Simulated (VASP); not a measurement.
# GaCl₃: screened Coulomb integrals of an active space by constrained RPA

GaCl₃, molecule in box, 4 atoms in the cell.

| Functional | Screened U within a state, mean (eV) | Screened U' between states, mean (eV) | Screened J (eV) | Bare U within a state, mean (eV) | Bare U' between states, mean (eV) | Time (s) |
|---|---|---|---|---|---|---|
| LDA | 5.66 | 5.16 | 0.13 | 7.76 | 6.88 | 524 |
| PBE | 5.63 | 5.13 | 0.13 | 7.69 | 6.81 | 503 |
| r2SCAN | 5.88 | 5.34 | 0.13 | 7.83 | 6.89 | 791 |
| PBE0 | 5.89 | 5.34 | 0.12 | 7.49 | 6.60 | 715 |
| HSE06 | 5.75 | 5.20 | 0.12 | 7.52 | 6.63 | 712 |

Limits: the cutoff lies under the usual one of these potentials, so the numbers hold a basis-set error; the periodic box is only 6.60 Å wide at its narrowest and no larger one was tried.

## Input of the first row

INCAR.step1:
```
SYSTEM = GaCl3
ENCUT = 350
PREC = Accurate
ISMEAR = -1
SIGMA = 0.02
LASPH = .True.
EDIFF = 1E-7
GGA = CA
ALGO = Normal
NELM = 150
LWAVE = .True.
LCHARG = .False.
```

INCAR.step2, as INCAR.step1 but for:
```
- ALGO = Normal
- NELM = 150
+ ALGO = Exact
+ NELM = 1
+ NBANDS = 137
+ LOPTICS = .True.
```

INCAR.step3:
```
SYSTEM = GaCl3
ENCUT = 350
PREC = Accurate
ISMEAR = -1
SIGMA = 0.02
LASPH = .True.
GGA = CA
ALGO = CRPA
NBANDS = 140
ENCUTGW = 90
PRECFOCK = Fast
LOCALIZED_BASIS = BLOCH
LWAVE = .False.
LCHARG = .False.
NCRPA_BANDS = 17 18
NTARGET_STATES = 17 18
```

KPOINTS:
```
k-points
0
Gamma
  1 1 1
```

POSCAR:
```
GaCl3
1.0
    6.6000000000      0.0000000000      0.0000000000
    0.0000000000      8.5700000000      0.0000000000
    0.0000000000      0.0000000000      8.0600000000
Cl Ga
3 1
Direct
    0.6213181800      0.5676487800      0.6897394600
    0.4763181800      0.2915227500      0.3647890900
    0.3786818200      0.7084772500      0.3102605400
    0.4920909000      0.5225495900      0.4549255600
```

Commands (each step's output is kept before the next begins):
```
cat potpaw_LDA.64/Cl_GW/POTCAR potpaw_LDA.64/Ga_d_GW/POTCAR > POTCAR
cp INCAR.step1 INCAR
mpirun -np 4 vasp_std > vasp.out
cp INCAR.step2 INCAR
mpirun -np 4 vasp_std > vasp.out
cp INCAR.step3 INCAR
mpirun -np 4 vasp_std > vasp.out
```

Changes of the last row against the first:
```
(all steps)
- GGA = CA
+ GGA = PE
+ LHFCALC = True
+ HFSCREEN = 0.2
- cat potpaw_LDA.64/Cl_GW/POTCAR potpaw_LDA.64/Ga_d_GW/POTCAR > POTCAR
+ cat potpaw_PBE.64/Cl_GW/POTCAR potpaw_PBE.64/Ga_d_GW/POTCAR > POTCAR
```

VASP 6.6.1 took 524 s on 4 cores (Intel Xeon Platinum 8488C (Sapphire Rapids)), a shared host.
